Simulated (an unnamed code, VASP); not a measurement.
# Cross-check of Cu2C (graphene on Cu(111)) between VASP and the unnamed code

One calculation is typed for both programs; each brings its own data sets. How far apart do they land? Of the first pair: The structure shown is the start of the unnamed-code relaxation below; VASP solves that cell, so the two are compared at the walk's first step.

Main program and level: unnamed code; plane waves, with VASP 6.6.1 beside it; PBE with D3(BJ).

## (1) Set-up

The cell holds 48 atoms: 32 Cu and 16 C. Cell: a = 8.895 Å, b = 4.934 Å, c = 24.546 Å, α = 90.0°, β = 90.0°, γ = 73.9°. 1 layer(s) of graphene at its own lattice constant on a slab of Cu(111) strained in the plane by up to 4.0 % to a common cell of 42 A^2; gaps of 3.25 A as starting values, lowest layers held; (so at first; earlier steps may have moved the atoms), displaced by a Gaussian of 0.01 A. Lattice constants are starting values near those of PBE. Vacuum lies along c.

## (2) the unnamed code: relaxation, PBE with D3(BJ)

The unnamed code runs on its default PAW (the set named soft_2) files.

The two programs are compared at the cell with which this relaxation starts, whose forces are those of its first step.

Input file input.yaml:

```yaml
crystal:
  lattice:
    - [8.89489, 0.0, 0.0]
    - [1.36845, 4.74043, 0.0]
    - [0.0, 0.0, 24.546]
  atoms:
    - { symbol: Cu, position: [0.66869, 0.66538, 0.30533] }
    - { symbol: Cu, position: [0.74851, 0.87683, 0.39011] }
    - { symbol: Cu, position: [0.83554, 0.58173, 0.47668] }
    - { symbol: Cu, position: [0.66591, 0.66975, 0.56121] }
    - { symbol: Cu, position: [0.41643, 0.54086, 0.30601] }
    - { symbol: Cu, position: [0.49882, 0.74964, 0.39069] }
    - { symbol: Cu, position: [0.58319, 0.45956, 0.4761] }
    - { symbol: Cu, position: [0.41766, 0.54357, 0.56225] }
    - { symbol: Cu, position: [0.6679, 0.16522, 0.3055] }
    - { symbol: Cu, position: [0.74903, 0.37443, 0.39126] }
    - { symbol: Cu, position: [0.83268, 0.0825, 0.47627] }
    - { symbol: Cu, position: [0.66593, 0.16525, 0.56204] }
    - { symbol: Cu, position: [0.16533, 0.41716, 0.30622] }
    - { symbol: Cu, position: [0.2509, 0.6246, 0.39069] }
    - { symbol: Cu, position: [0.33194, 0.3369, 0.47657] }
    - { symbol: Cu, position: [0.16589, 0.41707, 0.5629] }
    - { symbol: Cu, position: [0.4166, 0.04297, 0.30567] }
    - { symbol: Cu, position: [0.49997, 0.24759, 0.39091] }
    - { symbol: Cu, position: [0.58291, 0.95957, 0.47689] }
    - { symbol: Cu, position: [0.41762, 0.04227, 0.56241] }
    - { symbol: Cu, position: [0.91541, 0.29431, 0.30576] }
    - { symbol: Cu, position: [0.99951, 0.50103, 0.39102] }
    - { symbol: Cu, position: [0.08411, 0.21154, 0.47744] }
    - { symbol: Cu, position: [0.91557, 0.28862, 0.56184] }
    - { symbol: Cu, position: [0.16656, 0.91851, 0.30568] }
    - { symbol: Cu, position: [0.24783, 0.12435, 0.39139] }
    - { symbol: Cu, position: [0.33334, 0.83494, 0.47646] }
    - { symbol: Cu, position: [0.16638, 0.91706, 0.56221] }
    - { symbol: Cu, position: [0.91685, 0.79192, 0.30528] }
    - { symbol: Cu, position: [0.00038, 0.00026, 0.39151] }
    - { symbol: Cu, position: [0.08462, 0.70872, 0.47639] }
    - { symbol: Cu, position: [0.91581, 0.79256, 0.56208] }
    - { symbol: C, position: [0.9996, 9.0e-05, 0.6942] }
    - { symbol: C, position: [0.1676, 0.91572, 0.69495] }
    - { symbol: C, position: [0.00026, 0.50125, 0.69401] }
    - { symbol: C, position: [0.16662, 0.41823, 0.69406] }
    - { symbol: C, position: [0.24969, 0.12507, 0.69389] }
    - { symbol: C, position: [0.41675, 0.04345, 0.6941] }
    - { symbol: C, position: [0.25082, 0.62223, 0.69444] }
    - { symbol: C, position: [0.41449, 0.54403, 0.69462] }
    - { symbol: C, position: [0.50022, 0.24836, 0.69497] }
    - { symbol: C, position: [0.66948, 0.16275, 0.69495] }
    - { symbol: C, position: [0.50172, 0.75071, 0.69396] }
    - { symbol: C, position: [0.6677, 0.66629, 0.69421] }
    - { symbol: C, position: [0.74844, 0.37616, 0.69477] }
    - { symbol: C, position: [0.9158, 0.29276, 0.69399] }
    - { symbol: C, position: [0.75089, 0.8751, 0.69438] }
    - { symbol: C, position: [0.91627, 0.7935, 0.69476] }
kpoints:
  mp_grid: { grid: [2, 4, 1] }
hamiltonian:
  xc: pbe
  dispersion: d3bj
scf:
  occupations: { method: fermi_dirac, width: 0.1 }
output:
  forces: true
relax:
  f_tol: 0.04
  max_steps: 150
  constraints:
    - { sites: [0, 1, 4, 5, 8, 9, 12, 13, 16, 17, 20, 21, 24, 25, 28, 29], fix: xyz }
```

Launch:

```console
$ dft run input.yaml --threads 5 --pin off --max-ram 76800MiB --backend cuda --events-out ev --progress --plain --runs-dir out
```

Numbers of over 12 decimals in the logs are rounded to 6 here.

The log of the run:

```text
Engine: dft, x86_64-unknown-linux-gnu
Pseudopotentials: kind: paw
Pseudopotential: Cu, paw, valence charge 19, recommended cutoff 420 eV (normal), Cu.paw
Pseudopotential: C, paw, valence charge 4, recommended cutoff 420 eV (normal), C.paw
Functional definition: PBE
  parameter kappa = 0.804
  parameter beta = 0.066725
  exchange = pbe_x(kappa = kappa, mu = beta*pi^2/3)
  correlation = pbe_c(beta = beta)
concurrent solve slots: 3 of 5 are kept, ahead of what memory takes: no pass of the eigensolver takes more rounds on 3
device memory: the entry about to start is reckoned to put 12.1 GiB on a device that reports 78.6 GiB free
GPU FFT provider: cuFFT
GPU libraries: cuBLAS 13.8.2, cuFFT 12.4.0, cuSOLVER 12.3.4
Crystal: 48 atoms, lattice volume = 1034.997 Å³
Basis set: ecut = 420 eV, 20191 PW (Γ), exchange–correlation on 120×72×360 points (8 copies of the dense FFT grid, shifted against one another)
Bands: 404, of which v1, the nominal top of the filled ones, is band 336 counted from 1 (335 counted from 0)
Symmetry: 1 space group operations
Space group: P1 (ITA 1), of the structure as read, at distance tolerance 1.0e-4 Å
k-points: 6 of 8 (time reversal used)
Non-local potential: Cu, projectors of the file, l = 0: 3, l = 1: 2, l = 2: 3, l = 3: 1
Non-local potential: C, projectors of the file, l = 0: 2, l = 1: 2, l = 2: 1
PAW form: soft (Blöchl's): semilocal exchange-correlation on the pseudo side does not see the compensation charge
PAW one-centre angular grid: Cu, 590 points (default); XC on 64 Gauss nodes
PAW one-centre angular grid: C, 110 points (default); XC on 64 Gauss nodes
Initial density: superposition of atomic densities (neutral atoms: chi_scale 0, normalization atom), corrected by the library's trained network
Initial wavefunctions: pseudopotential atomic-orbital guess
GPU buffer pool allocated for 388800 grid points (all kernels)
GPU transforms: local potential and band sums: pruned to the plane-wave sphere, on 60×36×180
Functional: x = pbe(κ = 0.804, μ = 0.219515), c = pbe(β = 0.066725)
SCF iter   1: F=—  HF=-216030.317597 eV  |F-HF|=—  |Δ(HF+E_count)|=         —  Δρ=4.37e-3  dr2=2.91e0  ethr=1.77e-3  ⟨swp⟩=6.7  Hψ=9619  notcnv=0  defer=144
preconditioner: auto → LDOS  [metal: Δε(μ)=0.064 eV  Ē_g=9.240 eV  σ=0.100 eV  W_gap=0.16  n_scr=272 (ndim 8)  ℏωp=23.5 eV  f_vac=0.492  D(μ)=11.45/eV (n_scr^D=40)  β→1.0]
SCF iter   2: F=—  HF=-216030.270168 eV  |F-HF|=—  |Δ(HF+E_count)|=   4.74e-2  Δρ=3.34e-3  dr2=2.21e-1  ethr=4.33e-4  ⟨swp⟩=2.5  Hψ=2922  notcnv=0  defer=268
SCF iter   3: F=—  HF=-216030.252313 eV  |F-HF|=—  |Δ(HF+E_count)|=   1.79e-2  Δρ=2.68e-3  dr2=5.07e-2  ethr=3.28e-5  ⟨swp⟩=2.2  Hψ=3480  notcnv=0  defer=268
SCF iter   4: F=—  HF=-216030.253880 eV  |F-HF|=—  |Δ(HF+E_count)|=   1.57e-3  Δρ=1.69e-3  dr2=2.43e-2  ethr=7.54e-6  ⟨swp⟩=2.2  Hψ=4074  notcnv=0  defer=268
SCF iter   5: F=—  HF=-216030.244462 eV  |F-HF|=—  |Δ(HF+E_count)|=   9.42e-3  Δρ=3.77e-4  dr2=1.71e-3  ethr=3.61e-6  ⟨swp⟩=2.0  Hψ=3546  notcnv=0  defer=251
SCF iter   6: F=—  HF=-216030.244451 eV  |F-HF|=—  |Δ(HF+E_count)|=   1.14e-5  Δρ=1.83e-4  dr2=2.65e-4  ethr=2.54e-7  ⟨swp⟩=2.0  Hψ=3341  notcnv=0  defer=251
SCF iter   7: F=-216030.244487 eV  HF=-216030.244467 eV  |F-HF|=1.98e-5  |Δ(HF+E_count)|=   1.58e-5  Δρ=3.16e-5  dr2=1.39e-5  ethr=5.95e-9  ⟨swp⟩=3.0  Hψ=9197  notcnv=0
SCF 1 converged in 7 iterations: F = -216030.244487 eV  dr2 = 1.39e-5
  greatest PAW one-centre occupation: 1.000 electrons in one spin orbital (limit 2), on the Cu atom at site 15 (counted from 0), in its partial waves of l = 0
relax step   1: F+E_penalty+E_count = -216030.24448654 eV  Δ(F+E_penalty+E_count) = +0.000e0 eV  max|allowed force component| = 1.635e0 eV/Å  Δτ_max = 0.0000 Å  (7 SCF iters, dr2 threshold 4.00e-5 eV, accepted)
concurrent solve slots: 3 of 5 are kept, ahead of what memory takes: no pass of the eigensolver takes more rounds on 3
device memory: the entry about to start is reckoned to put 11.3 GiB (of the 12.1 GiB reckoned in all, the device holds 0.7 GiB already) on a device that reports 77.8 GiB free
GPU FFT provider: cuFFT
GPU libraries: cuBLAS 13.8.2, cuFFT 12.4.0, cuSOLVER 12.3.4
Initial density: handed on by an earlier stage of this run
Initial wavefunctions: those handed on with the density
GPU buffer pool allocated for 388800 grid points (all kernels)
GPU transforms: local potential and band sums: pruned to the plane-wave sphere, on 60×36×180
iter 1 solved again at ethr=4.80e-5 eV; its pass at ethr=3.10e-3 eV (dr2=3.23e-1 eV) is discarded
SCF iter   1: F=—  HF=-216030.419870 eV  |F-HF|=—  |Δ(HF+E_count)|=         —  Δρ=6.24e-3  dr2=3.13e-1  ethr=4.80e-5  ⟨swp⟩=2.0  Hψ=7994  notcnv=0  defer=269
preconditioner: auto → LDOS  [metal: Δε(μ)=0.038 eV  Ē_g=9.347 eV  σ=0.100 eV  W_gap=0.09  n_scr=272 (ndim 8)  ℏωp=23.5 eV  f_vac=0.493  D(μ)=11.16/eV (n_scr^D=40)  β→1.0]
[...]
GPU buffer pool allocated for 388800 grid points (all kernels)
GPU transforms: local potential and band sums: pruned to the plane-wave sphere, on 60×36×180
SCF iter   1: F=—  HF=-216030.360082 eV  |F-HF|=—  |Δ(HF+E_count)|=         —  Δρ=2.25e-3  dr2=2.18e-2  ethr=3.52e-5  ⟨swp⟩=4.2  Hψ=4862  notcnv=0  defer=265
[...]
SCF 5 converged in 7 iterations: F = -216030.360539 eV  dr2 = 7.98e-8
relax step   5: F+E_penalty+E_count = -216030.36053900 eV  Δ(F+E_penalty+E_count) = -7.428e-4 eV  max|allowed force component| = 1.765e-2 eV/Å  Δτ_max = 0.0121 Å  (7 SCF iters, accepted)
SCF converged after 7 iterations
Free energy (F): -216030.360539 eV
Harris-Foulkes:  -216030.360539 eV  (|F-HF|=9.60e-9)
Internal energy: -216030.006805 eV  (E = F + TS)
E sigma→0 (E₀):  -216030.183672 eV
Entropy (-TS):   -0.353734 eV (-7.369 meV/atom)
Fermi energy:    4.921894 eV
--- Per-component energies (eV) ---
  E_band       = -19027.677913
  E_kinetic    = 11069.921862
  E_local      = -1542642.624515  (includes V_loc(G=0)·N_el)
  E_nonlocal   = 12913.077070
  E_hartree    = 759424.271672
  E_xc         = -3636.656259
  E_vxc        = -4652.750546  (∫ρ·V_xc dr)
  E_paw        = -54799.860159  (= ΣΔE_a)
  E_vpaw       = -14563.814537  (= ΣTr[D̂ρ^β])
  E_aug_tail   = 0.009144  (compensation charges beyond the density's cutoff)
  E_ewald      = 601659.736273
  E_disp       = -17.881892  (pairwise vdW)
  E_smearing   = -0.353734  (= −TS)
  E_closure    = 0.000000  (closes the sum)
  Σ components = -216030.360539   (vs F -216030.360539, Δ=0.00e0)
--- Forces (eV/Å), atoms counted from 1 ---
  atom   1  Cu    -0.20211585     0.04669733    -0.03000285
  atom   2  Cu     0.08749835    -0.12609391     0.16443780
  atom   3  Cu     0.00206989    -0.00026591     0.00169875
  atom   4  Cu     0.00110954     0.00215151    -0.00242651
  atom   5  Cu     0.05789460     0.04173807    -0.10112235
  atom   6  Cu     0.06627534    -0.01866236     0.06092793
  atom   7  Cu     0.00043907     0.00019945     0.00297289
  atom   8  Cu     0.00294026     0.00043304    -0.00290236
  atom   9  Cu    -0.08978814     0.07929530    -0.06875397
  atom  10  Cu     0.05329430     0.05915656    -0.00759326
  atom  11  Cu     0.00029128     0.00018021     0.00127222
  atom  12  Cu     0.00040601    -0.00189902    -0.00310339
  atom  13  Cu     0.07952702     0.01620867    -0.08662348
  atom  14  Cu    -0.11323306    -0.04139544     0.11024674
  atom  15  Cu    -0.00096023     0.00062000    -0.00007511
  atom  16  Cu     0.00005821     0.00004819    -0.00421526
  atom  17  Cu    -0.00902864    -0.07261310    -0.02679650
  atom  18  Cu    -0.06055507     0.07410119     0.04567235
  atom  19  Cu     0.00041040    -0.00025223     0.00153015
  atom  20  Cu     0.00288931    -0.00073210    -0.00327555
  atom  21  Cu     0.07376107    -0.13223181    -0.01949087
  atom  22  Cu    -0.03628960     0.02587062     0.06415732
  atom  23  Cu     0.00110501     0.00065949    -0.00047202
  atom  24  Cu     0.00019799    -0.00151154    -0.00392225
[...]
atom  41  C     -0.00739754    -0.00560528    -0.00006497
  atom  42  C      0.01388276    -0.01105610    -0.00069298
  atom  43  C      0.00399518    -0.00381053     0.00180704
  atom  44  C      0.00550381    -0.00729538    -0.00117397
  atom  45  C     -0.01259838     0.01318101     0.00022018
  atom  46  C      0.00684957    -0.00879060    -0.00014973
  atom  47  C     -0.00678320     0.01764548     0.00191779
  atom  48  C      0.00437277    -0.00528526    -0.00230860
  max |Σ_I F_I| component: 3.30e-4 eV/Å
--- Relaxed structure (5 steps of the walk, 4 accepted, 0 SCFs on fresh bases) ---
  F+E_penalty+E_count = -216030.36053900 eV   max|allowed force component| = 1.765e-2 eV/Å
  atoms:
    - { symbol: Cu, position: [0.66869, 0.66538, 0.30533] }
    - { symbol: Cu, position: [0.74851, 0.876830, 0.39011] }
    - { symbol: Cu, position: [0.834930, 0.583347, 0.475452] }
    - { symbol: Cu, position: [0.668784, 0.665736, 0.560890] }
    - { symbol: Cu, position: [0.416430, 0.54086, 0.30601] }
    - { symbol: Cu, position: [0.49882, 0.749640, 0.39069] }
    - { symbol: Cu, position: [0.584844, 0.457785, 0.475625] }
    - { symbol: Cu, position: [0.418787, 0.540728, 0.561066] }
    - { symbol: Cu, position: [0.667900, 0.165220, 0.3055] }
    - { symbol: Cu, position: [0.74903, 0.374430, 0.391260] }
    - { symbol: Cu, position: [0.834946, 0.082641, 0.475647] }
    - { symbol: Cu, position: [0.668734, 0.165739, 0.560955] }
    - { symbol: Cu, position: [0.16533, 0.417160, 0.30622] }
    - { symbol: Cu, position: [0.2509, 0.624600, 0.39069] }
    - { symbol: Cu, position: [0.335144, 0.332690, 0.475660] }
    - { symbol: Cu, position: [0.168861, 0.415840, 0.561215] }
    - { symbol: Cu, position: [0.4166, 0.042970, 0.30567] }
    - { symbol: Cu, position: [0.499970, 0.247590, 0.39091] }
    - { symbol: Cu, position: [0.585174, 0.957436, 0.475458] }
    - { symbol: Cu, position: [0.418852, 0.040738, 0.560987] }
    - { symbol: Cu, position: [0.915410, 0.294310, 0.30576] }
    - { symbol: Cu, position: [0.999510, 0.501030, 0.39102] }
    - { symbol: Cu, position: [0.084853, 0.208362, 0.476076] }
    - { symbol: Cu, position: [0.918627, 0.290950, 0.561092] }
    - { symbol: Cu, position: [0.166560, 0.91851, 0.30568] }
    - { symbol: Cu, position: [0.24783, 0.124350, 0.39139] }
    - { symbol: Cu, position: [0.335117, 0.832772, 0.475754] }
    - { symbol: Cu, position: [0.168811, 0.915792, 0.561224] }
    - { symbol: Cu, position: [0.916850, 0.79192, 0.30528] }
    - { symbol: Cu, position: [0.00038, 0.00026, 0.39151] }
    - { symbol: Cu, position: [0.085450, 0.707707, 0.475756] }
    - { symbol: Cu, position: [0.918782, 0.790748, 0.560977] }
    - { symbol: C, position: [1.001073, 0.000439454, 0.692094] }
    - { symbol: C, position: [0.167474, 0.917319, 0.692077] }
    - { symbol: C, position: [0.00106439, 0.500433, 0.692097] }
    - { symbol: C, position: [0.167477, 0.417332, 0.692070] }
    - { symbol: C, position: [0.251070, 0.125369, 0.692106] }
    - { symbol: C, position: [0.417472, 0.042300, 0.692079] }
    - { symbol: C, position: [0.251069, 0.625377, 0.692101] }
    - { symbol: C, position: [0.417504, 0.542285, 0.692076] }
    - { symbol: C, position: [0.501076, 0.250328, 0.692111] }
    - { symbol: C, position: [0.667463, 0.167334, 0.692072] }
    - { symbol: C, position: [0.501058, 0.750334, 0.692105] }
    - { symbol: C, position: [0.667472, 0.667329, 0.692071] }
    - { symbol: C, position: [0.751083, 0.375304, 0.692101] }
    - { symbol: C, position: [0.917471, 0.292433, 0.692062] }
    - { symbol: C, position: [0.751078, 0.875289, 0.692096] }
    - { symbol: C, position: [0.917476, 0.792423, 0.692067] }
```

It took 7.9 s on 1 × NVIDIA H100 80GB HBM3 with 5 threads of AMD EPYC 7R13 (Zen 3), shared host; peak memory 1.3 GiB.

Reading the cycles: dr2 is the Hartree energy of the density residual (eV), the measure of convergence; HF is the Harris–Foulkes estimate of the energy, which meets the free energy F at convergence.

(Continued in part 2 of 2.)

[Lines on the potential files, build, host, timing and source positions are cut from VASP's logs without a mark.]

[Logs are printed without paths, hosts, clocks, repeated set-up lines and the standing remarks that a program may print on its own settings, such as how far it seeks lower states.]

[Hosts, paths, dates, database ids (printed as entryN), source tags and the programs' standing remarks are cut or masked in the printed files.]

[VASP runs that did not converge can be left out without a line of their own.]
